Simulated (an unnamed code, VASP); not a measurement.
# Cross-check of CuOs (Cu-Os-Os-Cu stack, (100) layers) between VASP and the unnamed code, part 2 of 3

Wanted: the spread between two codes on one cell, functional and k mesh. The cell is taken from a series of runs on this material, whose earlier steps may have relaxed, scaled, displaced or heated it; both programs get it as it stands.

VASP 6.6.1 and the unnamed code.

So far: Starting point; the unnamed code: zone-centre phonons, PBE.

### 3. VASP: zone-centre phonons, PBE

Level of this step: PBE; plane waves and PAW (Cu, Os) (VASP).

The same cell, functional, mesh and smearing now go to VASP, with its own data sets.

Lines of VASP's logs that name or quote its potential files are left out.

File INCAR:

```
SYSTEM = CuOs
PREC = Accurate
ENCUT = 600
EDIFF = 1E-08
NELM = 120
ISMEAR = 1
SIGMA = 0.2
LREAL = .FALSE.
ALGO = Normal
GGA = PE
NBANDS = 25
LASPH = .TRUE.
LORBIT = 11
LWAVE = .FALSE.
LCHARG = .FALSE.
ISIF = 2
IBRION = 8
GGA_COMPAT = .FALSE.
NELMDL = -8
KPAR = 2
```

File POSCAR:

```
CuOs
1.0
    2.7142996172      0.0000000000      0.0000000000
    0.0000000000      2.7142996172      0.0000000000
    0.0000000000      0.0000000000     35.2952772987
Cu Os
2 2
Direct
    0.0000000000      1.0000000000      0.1603232084
    0.5000000000      0.5000000000      0.3141776677
    0.5000000000      0.5000000000      0.2121763963
    0.0000000000      1.0000000000      0.2623244798
```

File KPOINTS:

```
Automatic mesh
0
Gamma
6 6 1
0 0 0
```

The projector-augmented-wave data sets are Cu and Os (PBE family, release 64).

On the command line:

```
$ mpirun -np 2 vasp_std
```

The log of the run:

```text
[banner, memory and clock lines left out]
running    2 mpi-ranks, on    1 nodes
 distrk:  each k-point on    1 cores,    2 groups
 distr:  one band on    1 cores,    1 groups

 POSCAR found type information on POSCAR CuOs
 POSCAR found :  2 types and       4 ions
 LDA part: xc-table for (Slater+PW92), standard interpolation
 POSCAR, INCAR and KPOINTS ok, starting setup
 FFT: planning ... GRIDC
 FFT: planning ... GRID_SOFT
 FFT: planning ... GRID
 WAVECAR not read
 entering main loop
       N       E                     dE             d eps       ncg     rms          rms(c)
DAV:   1     0.315270496844E+03    0.31527E+03   -0.15371E+04   500   0.145E+03
DAV:   2     0.153186474483E+02   -0.29995E+03   -0.27652E+03   543   0.336E+02
DAV:   3    -0.270295906000E+02   -0.42348E+02   -0.39302E+02   789   0.137E+02
DAV:   4    -0.308007321868E+02   -0.37711E+01   -0.34517E+01   679   0.425E+01
DAV:   5    -0.310335810631E+02   -0.23285E+00   -0.23074E+00   728   0.100E+01
DAV:   6    -0.310431638243E+02   -0.95828E-02   -0.93615E-02   710   0.173E+00
DAV:   7    -0.310435631662E+02   -0.39934E-03   -0.39829E-03   712   0.274E-01
DAV:   8    -0.310435708961E+02   -0.77299E-05   -0.75643E-05   726   0.347E-02    0.263E+01
DAV:   9    -0.340075536465E+02   -0.29640E+01   -0.55949E+01   679   0.215E+02    0.192E+01
DAV:  10    -0.279154673261E+02    0.60921E+01   -0.30753E+01   664   0.156E+02    0.584E+00
DAV:  11    -0.277204908827E+02    0.19498E+00   -0.54440E+00   830   0.483E+01    0.264E+00
DAV:  12    -0.276139962485E+02    0.10649E+00   -0.78907E-01   831   0.211E+01    0.564E-01
DAV:  13    -0.276157322344E+02   -0.17360E-02   -0.83318E-02   569   0.269E+00    0.494E-01
DAV:  14    -0.276135950143E+02    0.21372E-02   -0.24524E-03   701   0.443E-01    0.218E-01
[...]
DAV:  26    -0.276123941469E+02   -0.11553E-05   -0.51834E-08   462   0.500E-03    0.179E-04
DAV:  27    -0.276123946518E+02   -0.50492E-06   -0.15587E-08   419   0.228E-03    0.206E-04
DAV:  28    -0.276123947658E+02   -0.11402E-06   -0.35997E-09   378   0.763E-04    0.901E-05
DAV:  29    -0.276123949917E+02   -0.22581E-06   -0.62948E-09   351   0.589E-04    0.966E-05
DAV:  30    -0.276123950247E+02   -0.33033E-07   -0.25344E-09   370   0.146E-03    0.124E-04
DAV:  31    -0.276123950638E+02   -0.39158E-07   -0.81287E-10   310   0.104E-03    0.293E-05
DAV:  32    -0.276123950912E+02   -0.27339E-07   -0.19243E-10   309   0.151E-04    0.625E-05
DAV:  33    -0.276123950973E+02   -0.61636E-08    0.22426E-11   318   0.273E-04
   1 F= -.27612395E+02 E0= -.27612861E+02  d E =0.139803E-02
 Linear response reoptimize wavefunctions to high precision
DAV:   1    -0.276123950996E+02   -0.22524E-08    0.14080E-10   348   0.912E-05
DAV:   2    -0.276123950996E+02   -0.43656E-10    0.18230E-10   262   0.663E-05
 Linear response DOF=           4
 Linear response progress:
  Degree of freedom:   1/  4
       N       E                     dE             d eps       ncg     rms          rms(c)
RMM:   1    -0.234825994399E+00   -0.23483E+00   -0.10470E-01  1170   0.361E+00
RMM:   2    -0.235557124559E+00   -0.73113E-03   -0.76605E-03  1022   0.113E+00    0.894E-02
RMM:   3    -0.235577699030E+00   -0.20574E-04   -0.99324E-04  1186   0.257E-01    0.594E-02
RMM:   4    -0.235485774960E+00    0.91924E-04   -0.28996E-04  1142   0.118E-01    0.196E-02
RMM:   5    -0.235518412364E+00   -0.32637E-04   -0.37825E-05   975   0.590E-02    0.438E-02
RMM:   6    -0.235482590530E+00    0.35822E-04   -0.97892E-06   904   0.416E-02    0.535E-03
RMM:   7    -0.235479664731E+00    0.29258E-05   -0.71744E-06  1192   0.174E-02    0.352E-03
RMM:   8    -0.235476518619E+00    0.31461E-05   -0.11382E-06  1023   0.117E-02    0.115E-03
RMM:   9    -0.235474043309E+00    0.24753E-05   -0.48718E-07  1206   0.438E-03    0.606E-04
RMM:  10    -0.235472405564E+00    0.16377E-05   -0.50082E-08  1121   0.183E-03    0.460E-04
RMM:  11    -0.235468575240E+00    0.38303E-05   -0.36542E-08  1099   0.147E-03    0.293E-04
RMM:  12    -0.235468153729E+00    0.42151E-06   -0.13155E-08  1150   0.807E-04    0.665E-05
RMM:  13    -0.235468491943E+00   -0.33821E-06   -0.10328E-08  1384   0.364E-04    0.253E-05
RMM:  14    -0.235468644443E+00   -0.15250E-06   -0.10137E-08  1403   0.182E-04    0.171E-05
RMM:  15    -0.235468612913E+00    0.31530E-07   -0.11781E-08  1238   0.160E-04    0.105E-05
RMM:  16    -0.235468594806E+00    0.18108E-07   -0.11665E-08  1337   0.148E-04    0.373E-06
RMM:  17    -0.235468614552E+00   -0.19746E-07   -0.11188E-08  1439   0.135E-04    0.122E-06
RMM:  18    -0.235468616166E+00   -0.16144E-08   -0.11116E-08  1432   0.130E-04    0.462E-07
 first order change of Fermi-energy  -0.13070E-02
 force on displaced ion       1 direction 1 :  -2.624   0.000   0.000
 Linear response progress:
  Degree of freedom:   2/  4
       N       E                     dE             d eps       ncg     rms          rms(c)
RMM:   1    -0.260576369556E+00   -0.26058E+00   -0.11088E-01   741   0.353E+00
RMM:   2    -0.260659733641E+00   -0.83364E-04   -0.86447E-03   621   0.112E+00    0.163E-01
RMM:   3    -0.261127066027E+00   -0.46733E-03   -0.30262E-03   570   0.665E-01    0.191E-01
RMM:   4    -0.261069735275E+00    0.57331E-04   -0.10940E-03   562   0.489E-01    0.161E-01
RMM:   5    -0.260925985781E+00    0.14375E-03   -0.35677E-04   634   0.197E-01    0.115E-01
RMM:   6    -0.261114485995E+00   -0.18850E-03   -0.22198E-04   614   0.185E-01    0.452E-02
RMM:   7    -0.261056477832E+00    0.58008E-04   -0.11399E-04   581   0.129E-01    0.156E-02
RMM:   8    -0.261020889840E+00    0.35588E-04   -0.26205E-05   645   0.601E-02    0.872E-03
RMM:   9    -0.261013182951E+00    0.77069E-05   -0.13809E-05   743   0.249E-02    0.268E-03
RMM:  10    -0.261006139094E+00    0.70439E-05    0.35363E-08   694   0.754E-03    0.148E-03
RMM:  11    -0.261001328352E+00    0.48107E-05   -0.65590E-07   749   0.396E-03    0.664E-04
RMM:  12    -0.260999492589E+00    0.18358E-05   -0.24659E-07   746   0.215E-03    0.219E-04
RMM:  13    -0.261000259199E+00   -0.76661E-06   -0.31060E-08   807   0.829E-04    0.121E-04
RMM:  14    -0.260999968762E+00    0.29044E-06    0.29492E-09   847   0.373E-04    0.823E-05
RMM:  15    -0.260999735971E+00    0.23279E-06    0.28074E-08   726   0.382E-04    0.555E-05
RMM:  18    -0.261000298230E+00   -0.22724E-06   -0.12843E-09   861   0.249E-04    0.177E-05
RMM:  19    -0.261000403882E+00   -0.10565E-06    0.32945E-09   819   0.201E-04    0.161E-05
RMM:  20    -0.261000452129E+00   -0.48247E-07    0.34860E-10   811   0.200E-04    0.137E-05
RMM:  21    -0.261000383663E+00    0.68466E-07    0.73929E-09   799   0.185E-04    0.470E-06
RMM:  22    -0.261000357915E+00    0.25748E-07    0.45298E-09   916   0.177E-04    0.455E-06
RMM:  23    -0.261000376188E+00   -0.18273E-07    0.35307E-09   886   0.177E-04    0.300E-06
RMM:  24    -0.261000363120E+00    0.13069E-07    0.47467E-09   753   0.169E-04    0.840E-07
RMM:  25    -0.261000353130E+00    0.99894E-08    0.42843E-09   884   0.168E-04    0.148E-06
 first order change of Fermi-energy  -0.10498E+00
 force on displaced ion       1 direction 3 :  -0.000   0.000  -6.184
 Linear response progress:
  Degree of freedom:   3/  4
       N       E                     dE             d eps       ncg     rms          rms(c)
RMM:   1    -0.201380261800E+00   -0.20138E+00   -0.12216E-01  1446   0.230E+00
RMM:   2    -0.196982058064E+00    0.43982E-02   -0.44181E-03   945   0.879E-01    0.135E-01
RMM:   3    -0.196416901182E+00    0.56516E-03   -0.17730E-03  1180   0.320E-01    0.870E-02
RMM:   4    -0.196997192182E+00   -0.58029E-03   -0.55367E-04  1080   0.282E-01    0.242E-01
RMM:   5    -0.195993042742E+00    0.10041E-02   -0.32998E-04   982   0.220E-01    0.115E-02
RMM:   6    -0.196035658958E+00   -0.42616E-04   -0.14072E-04  1226   0.661E-02    0.981E-03
RMM:   7    -0.196046840212E+00   -0.11181E-04   -0.94616E-06  1170   0.227E-02    0.597E-03
RMM:   8    -0.196060680199E+00   -0.13840E-04   -0.66132E-06  1208   0.160E-02    0.323E-03
RMM:   9    -0.196053627192E+00    0.70530E-05   -0.97226E-07  1157   0.711E-03    0.123E-03
RMM:  10    -0.196052042049E+00    0.15851E-05   -0.76555E-08  1151   0.406E-03    0.759E-04
RMM:  11    -0.196050607345E+00    0.14347E-05   -0.11565E-07  1167   0.231E-03    0.412E-04
RMM:  12    -0.196048373626E+00    0.22337E-05   -0.92005E-08  1372   0.105E-03    0.682E-05
RMM:  13    -0.196048281110E+00    0.92516E-07   -0.19343E-08  1353   0.347E-04    0.325E-05
RMM:  14    -0.196048200982E+00    0.80129E-07   -0.28527E-08  1324   0.212E-04    0.213E-05
RMM:  15    -0.196048235259E+00   -0.34277E-07   -0.23747E-08  1385   0.169E-04    0.922E-06
RMM:  16    -0.196048248796E+00   -0.13537E-07   -0.24870E-08  1375   0.152E-04    0.200E-06
RMM:  17    -0.196048246287E+00    0.25094E-08   -0.26654E-08  1484   0.146E-04    0.114E-06
 first order change of Fermi-energy   0.41188E-03
 force on displaced ion       3 direction 1 : -12.017   0.000  -0.008
 Linear response progress:
  Degree of freedom:   4/  4
       N       E                     dE             d eps       ncg     rms          rms(c)
RMM:   1    -0.283962794012E+00   -0.28396E+00   -0.12472E-01   851   0.319E+00
RMM:   2    -0.275369139215E+00    0.85937E-02   -0.55514E-03   556   0.149E+00    0.234E-01
RMM:   3    -0.278036294006E+00   -0.26672E-02   -0.45143E-03   712   0.566E-01    0.388E-01
RMM:   4    -0.276107828453E+00    0.19285E-02   -0.79513E-04   589   0.308E-01    0.199E-01
RMM:   5    -0.275997307849E+00    0.11052E-03   -0.77731E-04   594   0.354E-01    0.143E-01
RMM:   6    -0.276186718075E+00   -0.18941E-03   -0.10364E-03   608   0.371E-01    0.605E-02
RMM:   7    -0.276145591132E+00    0.41127E-04   -0.24865E-04   563   0.215E-01    0.193E-02
RMM:   8    -0.276152562360E+00   -0.69712E-05   -0.95319E-05   684   0.793E-02    0.136E-02
RMM:   9    -0.276133655360E+00    0.18907E-04   -0.19677E-05   687   0.343E-02    0.630E-03
RMM:  10    -0.276113321376E+00    0.20334E-04   -0.93438E-06   728   0.212E-02    0.243E-03
RMM:  11    -0.276112214689E+00    0.11067E-05   -0.82236E-07   637   0.108E-02    0.155E-03
RMM:  12    -0.276106648312E+00    0.55664E-05   -0.80526E-07   738   0.460E-03    0.619E-04
RMM:  13    -0.276105965218E+00    0.68309E-06   -0.12078E-07   767   0.184E-03    0.323E-04
RMM:  14    -0.276105969942E+00   -0.47243E-08   -0.32535E-08   822   0.731E-04    0.165E-04
 first order change of Fermi-energy   0.26497E+00
 force on displaced ion       3 direction 3 :   0.000  -0.000 -17.230
 Linear response finished
```

[end of part 2 of 3]

[Lines on the potential files, build, host, timing and source positions are cut from VASP's logs without a mark.]

[Logs are printed without paths, hosts, clocks, repeated set-up lines and the standing remarks that a program may print on its own settings, such as how far it seeks lower states.]

[Hosts, paths, dates, database ids (printed as entryN), source tags and the programs' standing remarks are cut or masked in the printed files.]

[VASP runs that did not converge can be left out without a line of their own.]
